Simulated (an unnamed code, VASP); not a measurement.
# Cross-check of Ga2O3 (partly crystallised Ga2O3) between VASP and the unnamed code, part 2 of 2

Aim: how closely do two programs agree when they are given the same cell, functional and k mesh? Of the first pair: The structure shown is the end of the unnamed-code relaxation below.

VASP 6.6.1 and the unnamed code.

So far. Step 3 (VASP: single point, PBE, relaxed atoms in a fixed cell …): The run ends at a pressure of -0.60 GPa, with forces up to 0.075 eV/Å.

### 6. VASP: single point, PBE, start cell, pair 2

Level of this step: PBE; plane waves and PAW (Ga_d, O) (VASP).

The same cell, functional and mesh now go to VASP, with its own data sets.

Input file INCAR:

```
SYSTEM = Ga2O3
PREC = Accurate
ENCUT = 520
EDIFF = 1E-06
NELM = 120
ISMEAR = 0
SIGMA = 0.01
LREAL = Auto
ALGO = Normal
GGA = PE
NBANDS = 592
LORBIT = 11
LWAVE = .FALSE.
LCHARG = .FALSE.
ISIF = 2
LASPH = .TRUE.
GGA_COMPAT = .FALSE.
EFERMI = MIDGAP
NCORE = 4
```

Input file POSCAR:

```
Ga2O3
1.0
   10.9400400000      0.3429500000      0.1354800000
    0.3429500000     10.9685400000      0.1149900000
    0.1354800000      0.1149900000     11.2288200000
Ga O
46 69
Direct
    0.6001242135      0.0750656917      0.0950200794
    0.2781127289      0.5150076970      0.9699862098
    0.0394815220      0.0437283365      0.5002504913
    0.7598416872      0.0668456644      0.5497256226
    0.0787899054      0.6586571173      0.7406910576
    0.4133667394      0.7668612797      0.0033677355
    0.1067678728      0.3881067464      0.8411130193
    0.9502242723      0.5495318929      0.3361860768
    0.9048193359      0.5547764374      0.0183030215
    0.0847320588      0.3991077342      0.5584137160
    0.5496586981      0.4936539440      0.9507915322
    0.2031782762      0.4260025309      0.2747561521
    0.3434441882      0.7100868799      0.3017607630
    0.7135027455      0.7330705863      0.9104285990
    0.7149741898      0.3016112133      0.8858591574
    0.3610025288      0.9438088717      0.2025290988
    0.7473031523      0.3855659674      0.1818997133
    0.0823962919      0.9632235907      0.2468537094
    0.8070489215      0.9391364577      0.3127817269
    0.4894006543      0.4296503550      0.2228275549
    0.3849972945      0.6425907618      0.7103461499
    0.9349158334      0.1822838859      0.7216498954
    0.3672802198      0.4935942120      0.4698964341
    0.8731636824      0.1103002880      0.0444855607
    0.8373926951      0.4995011100      0.7158732979
    0.5303581421      0.8684120617      0.6948538115
    0.1260566551      0.0514219966      0.9543842389
    0.4230385765      0.0321534034      0.9161060035
    0.0442193360      0.3092118352      0.1055100087
    0.2902743758      0.8274728598      0.5233606491
[... 79 atom lines left out ...]
    0.4493962206      0.1395100318      0.4335872818
    0.5802345950      0.9499759620      0.9788608314
    0.0722439143      0.3096799723      0.2712130299
    0.3685799557      0.2289208083      0.6658706065
    0.7612143919      0.7290671114      0.0786133580
    0.3331317707      0.2893990446      0.2493039617
```

Input file KPOINTS:

```
Automatic mesh
0
Gamma
1 1 1
0 0 0
```

Potentials, in the order of the species: Ga_d and O (PBE family, release 64).

Launch:

```console
$ mpirun -np 16 vasp_gam
```

Numbers of over 12 decimals in the logs are rounded to 6 here.

Output:

```text
[... set-up lines as in an earlier step ...]
 entering main loop
       N       E                     dE             d eps       ncg     rms          rms(c)
DAV:   1     0.293433600957E+05    0.29343E+05   -0.35375E+05  1192   0.355E+03
DAV:   2     0.703100805806E+04   -0.22312E+05   -0.21247E+05  1184   0.104E+03
DAV:   3     0.343492430430E+03   -0.66875E+04   -0.62554E+04  1472   0.388E+02
DAV:   4    -0.666215265723E+03   -0.10097E+04   -0.97931E+03  1360   0.156E+02
[...]
DAV:  19    -0.671328844239E+03   -0.75925E-05   -0.97832E-05  1400   0.299E-02    0.641E-03
DAV:  20    -0.671328843334E+03    0.90533E-06   -0.12902E-05  1176   0.323E-02    0.355E-03
DAV:  21    -0.671328843432E+03   -0.98618E-07   -0.61900E-06  1160   0.134E-02
   1 F= -.67132884E+03 E0= -.67132884E+03  d E =0.000000E+00
```

Hardware: 16 MPI ranks of Intel Xeon Platinum 8488C (Sapphire Rapids), shared host.

From OUTCAR (step 6):

```text
  Total      -33.9881176    -33.8761329    -35.3153597      0.0287910     -1.0565621      0.2398424
  in kB      -40.4641029    -40.3307810    -42.0442333      0.0342767     -1.2578760      0.2855412
  external PRESSURE =     -40.9463724 kB  Pullay stress =       0.0000000 kB

 POSITION                                       TOTAL-FORCE (eV/Angst)
 -----------------------------------------------------------------------------------
      6.60400      1.04010      1.15690        -0.102111     -0.167250     -0.041837
      3.35060      5.85580     10.98870         0.014478      0.070811      0.006533
      0.51470      0.55070      5.62760         0.004898      0.039736     -0.012223
      8.41010      1.05700      6.28340         0.061757      0.010329     -0.055259
      1.18820      7.33670      8.40350         0.070312     -0.047436     -0.020559
      4.78570      8.55350      0.18200        -0.064945     -0.000009      0.006002
[...]
1.60130      9.71420      5.45360        -0.114882      0.047606      0.068226
      9.80610     10.55840      5.67680         0.041270     -0.002082     -0.051558
     10.66830      4.88820      5.25210         0.136523     -0.035231     -0.030355
      4.41550      5.55370      7.25500         0.022962      0.077492      0.016152
      0.58890     10.90090      1.06170        -0.001775      0.037595     -0.009850
      0.71390      0.57600      7.61780        -0.083007      0.104990     -0.044658
      2.81310      8.17380      7.85980         0.026041     -0.018467      0.092557
[...]
-----------------------------------------------------------------------------------
    total drift:                                0.015612      0.003613      0.012083

  FREE ENERGIE OF THE ION-ELECTRON SYSTEM (eV)
  ---------------------------------------------------
  free  energy   TOTEN  =      -671.3288434323 eV

  energy  without entropy=     -671.3288434323  energy(sigma->0) =     -671.32884343

[... 1 part as in an earlier step ...]

[... 2 further parts left out ...]
[key lines of the parts left out:]
E-fermi :   3.7759
```

The run ends at a pressure of -4.09 GPa, with forces up to 0.29 eV/Å.

### 7. Comparison

What differs besides the data sets and the points named for the pairs above, as far as they apply: the cutoff is 420 eV in the unnamed code and 520 eV in VASP (PREC = Accurate, projectors in real space). Total energies have different zeros and are not compared.

Forces on 8 of the 115 atoms, those with the largest forces and the largest differences (eV/Å; atoms numbered as in POSCAR):

```csv
atom,"unnamed code x, y, z","VASP x, y, z"
Ga1,"-0.104, -0.216, -0.080","-0.102, -0.167, -0.042"
O51,"0.051, 0.195, -0.205","0.055, 0.164, -0.175"
O74,"0.001, 0.163, 0.250","0.002, 0.120, 0.193"
O78,"-0.116, 0.239, -0.106","-0.092, 0.194, -0.082"
O80,"0.157, -0.244, -0.004","0.135, -0.219, -0.003"
O99,"-0.110, 0.064, 0.309","-0.101, 0.064, 0.268"
O107,"0.148, 0.122, -0.175","0.125, 0.106, -0.148"
O111,"0.020, 0.312, -0.081","0.019, 0.242, -0.075"
```

The forces differ by 17 meV/Å r.m.s., which is 25.0 % of the r.m.s. force of 0.069 eV/Å (both taken over all components).

### 8. The unnamed code: relaxation, PBE

This run makes the geometry at which the two programs are then compared.

The structure compared here is the end of the unnamed-code relaxation.

This is the run of step 5 again, met here at its other cell.

### 9. VASP: single point, PBE, relaxed atoms in a fixed cell, pair 3

The same cell, functional and mesh now go to VASP, with its own data sets.

Changes to INCAR since step 6:

```diff
@@ -2,3 +2,3 @@
 PREC = Accurate
-ENCUT = 520
+ENCUT = 600
 EDIFF = 1E-06
```

Input file POSCAR:

```
Ga2O3
1.0
   10.9400400000      0.3429500000      0.1354800000
    0.3429500000     10.9685400000      0.1149900000
    0.1354800000      0.1149900000     11.2288200000
Ga O
46 69
Direct
    0.5989900000      0.0687200000      0.0948400000
    0.2776600000      0.5121400000      0.9698500000
    0.0452000000      0.0463100000      0.5005300000
    0.7632800000      0.0665500000      0.5475500000
    0.0792500000      0.6594000000      0.7394000000
    0.4104400000      0.7637800000      0.0033900000
    0.1068400000      0.3923600000      0.8370500000
    0.9541800000      0.5477500000      0.3339600000
    0.9110700000      0.5554300000      0.0177800000
    0.0848000000      0.4017700000      0.5589900000
    0.5467700000      0.4916800000      0.9501700000
    0.2036400000      0.4228700000      0.2747500000
    0.3426100000      0.7089700000      0.3028400000
    0.7092800000      0.7290600000      0.9126500000
    0.7108100000      0.3001100000      0.8851700000
    0.3604300000      0.9398900000      0.2026100000
    0.7478500000      0.3869800000      0.1793300000
    0.0797500000      0.9682300000      0.2436300000
    0.8023200000      0.9385000000      0.3114800000
    0.4921100000      0.4361500000      0.2201700000
    0.3829600000      0.6420100000      0.7122300000
    0.9352800000      0.1819800000      0.7220200000
    0.3677600000      0.4926300000      0.4710100000
    0.8704600000      0.1121000000      0.0414800000
    0.8382700000      0.4960900000      0.7208500000
    0.5307800000      0.8678100000      0.6964700000
    0.1235700000      0.0544300000      0.9515700000
    0.4229400000      0.0300900000      0.9171400000
    0.0444000000      0.3083900000      0.1031000000
    0.2911700000      0.8271400000      0.5244000000
[... 79 atom lines left out ...]
    0.4524500000      0.1379600000      0.4329200000
    0.5801500000      0.9504200000      0.9770800000
    0.0663900000      0.3152300000      0.2680400000
    0.3713600000      0.2259500000      0.6663400000
    0.7571800000      0.7367500000      0.0772600000
    0.3280600000      0.2852400000      0.2517400000
```

KPOINTS is that of step 6.

Launch:

```console
$ mpirun -np 16 vasp_gam
```

Output:

```text
[... set-up lines as in an earlier step ...]
 entering main loop
       N       E                     dE             d eps       ncg     rms          rms(c)
DAV:   1     0.318772680257E+05    0.31877E+05   -0.37798E+05  1184   0.386E+03
DAV:   2     0.759284140911E+04   -0.24284E+05   -0.23166E+05  1184   0.114E+03
DAV:   3     0.458891660429E+03   -0.71339E+04   -0.67097E+04  1472   0.413E+02
DAV:   4    -0.656904905560E+03   -0.11158E+04   -0.10817E+04  1360   0.165E+02
[...]
DAV:  21    -0.671607350489E+03    0.15801E-05   -0.17381E-05  1144   0.804E-02    0.471E-03
DAV:  22    -0.671607351278E+03   -0.78983E-06   -0.13015E-05  1520   0.152E-02    0.427E-03
DAV:  23    -0.671607351086E+03    0.19200E-06   -0.16498E-06   768   0.759E-03
   1 F= -.67160735E+03 E0= -.67160735E+03  d E =0.000000E+00
```

OUTCAR, selected parts (step 9):

```text
  Total      -21.2405587    -19.6684899    -23.1251462      2.3949281     -0.1105531      0.9448198
  in kB      -25.2876656    -23.4160600    -27.5313363      2.8512499     -0.1316176      1.1248427
  external PRESSURE =     -25.4116873 kB  Pullay stress =       0.0000000 kB

 POSITION                                       TOTAL-FORCE (eV/Angst)
 -----------------------------------------------------------------------------------
      6.58939      0.97009      1.15399        -0.011610      0.043510      0.029055
      3.34465      5.82417     10.98678         0.001400      0.021670      0.023451
      0.57818      0.58101      5.63181        -0.014709     -0.020205     -0.017095
      8.44732      1.05469      6.25940        -0.014323     -0.030006      0.007898
      1.19331      7.34486      8.38915        -0.004281      0.020987      0.020487
      4.75263      8.51870      0.18150         0.007813     -0.003977     -0.004317
[...]
1.60493      9.73703      5.48594         0.029431     -0.008092     -0.013209
      9.77182     10.53912      5.63133         0.014184     -0.003800      0.011436
     10.69329      4.89725      5.25280        -0.015189      0.007601      0.014735
      4.37891      5.55879      7.26729         0.003309     -0.013183     -0.005372
      0.57711     10.94170      1.04010        -0.010199     -0.008555     -0.011257
      0.72746      0.61139      7.61688         0.020677     -0.024903      0.014215
      2.81291      8.16963      7.86673        -0.017571     -0.002370     -0.008545
[...]
-----------------------------------------------------------------------------------
    total drift:                               -0.009374     -0.000343     -0.009698

  FREE ENERGIE OF THE ION-ELECTRON SYSTEM (eV)
  ---------------------------------------------------
  free  energy   TOTEN  =      -671.6073510865 eV

  energy  without entropy=     -671.6073510865  energy(sigma->0) =     -671.60735109

[... 1 part as in an earlier step ...]

[... 2 further parts left out ...]
[key lines of the parts left out:]
E-fermi :   3.7952
```

The run ends at a pressure of -2.54 GPa, with forces up to 0.069 eV/Å.

### 10. Side by side

Both answers:

| quantity | unnamed code | VASP | difference |
| --- | --- | --- | --- |
| pressure (GPa) | -2.92 | -2.54 | -0.38 |
| gap on the k mesh (eV) | 1.387 | 1.358 | +0.029 |

The largest component of a force difference here is 66 meV/Å. A gap on the mesh is an upper bound, since the band edges may lie between its points.

### 11. Results

| Item | Value |
| --- | --- |
| r.m.s. force difference (single point, PBE, relaxed atoms in a fixed cell, pair 1) | 17 meV/Å |
| r.m.s. force difference (single point, PBE, start cell, pair 2) | 17 meV/Å |
| r.m.s. force difference (single point, PBE, relaxed atoms in a fixed cell, pair 3) | 17 meV/Å |

**Reading.** The r.m.s. force difference is 17 meV/Å (single point, PBE, relaxed atoms in a fixed cell, pair 1), beyond the 12 meV/Å picked in this series as the mark of a large difference. What causes the difference of the single point, PBE, relaxed atoms in a fixed cell, pair 1 pair stays open here. What causes the difference of the single point, PBE, start cell, pair 2 pair stays open here. What causes the difference of the single point, PBE, relaxed atoms in a fixed cell, pair 3 pair stays open here. 1 further pair of this series is not shown here. How closely two codes agree says nothing of how well the functional describes the real material.

[Lines on the potential files, build, host, timing and source positions are cut from VASP's logs without a mark.]

[Logs are printed without paths, hosts, clocks, repeated set-up lines and the standing remarks that a program may print on its own settings, such as how far it seeks lower states.]

[Hosts, paths, dates, database ids (printed as entryN), source tags and the programs' standing remarks are cut or masked in the printed files.]

[VASP runs that did not converge can be left out without a line of their own.]
